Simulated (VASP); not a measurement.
Given:

```xyz
3
Lattice="0.0000 2.8521 2.8521 2.8521 0.0000 2.8521 2.8521 2.8521 0.0000" Properties=species:S:1:pos:R:3 pbc="T T T"
Na     1.4261     1.4261     1.4261
Na     4.2782     4.2782     4.2782
S      0.0000     0.0000     0.0000
```

Level of theory: PBE GGA, VASP's PBE PAW potentials (set 64) (plane waves; VASP). Settings: 500 eV cut-off, 7×7×7 Γ-centred mesh, Gaussian smearing of 0.050 eV, potentials Na_pv S.

Energy and stress use the plane-wave basis of the starting cell.

Q: The ions, cell shape and volume at an external pressure of 45.0 GPa are relaxed. Give the cell that the relaxation ends in.

A: 
```xyz
3
Lattice="0.0000 2.7635 2.7635 2.7635 0.0000 2.7635 2.7635 2.7635 0.0000" Properties=species:S:1:pos:R:3 pbc="T T T"
Na     1.3818     1.3818     1.3818
Na     4.1453     4.1453     4.1453
S      5.5270     2.7635     2.7635
```
Space group Fm-3m (225), at a tolerance of 0.03 Å.

Q: How do energy and volume change from the first to the last step?

A: The energy (σ→0) changes by +321.7 meV/atom and the volume by -9.0 %, in 4 ionic steps.

The compound is Na2S in the antifluorite structure. This run relaxes it under an external pressure of 45 GPa, where antifluorite is no longer the stable phase: Na2S turns into denser structures (anticotunnite, then Ni2In type) at much lower pressures. Symmetry was kept, so distortions that lower it aren't found.
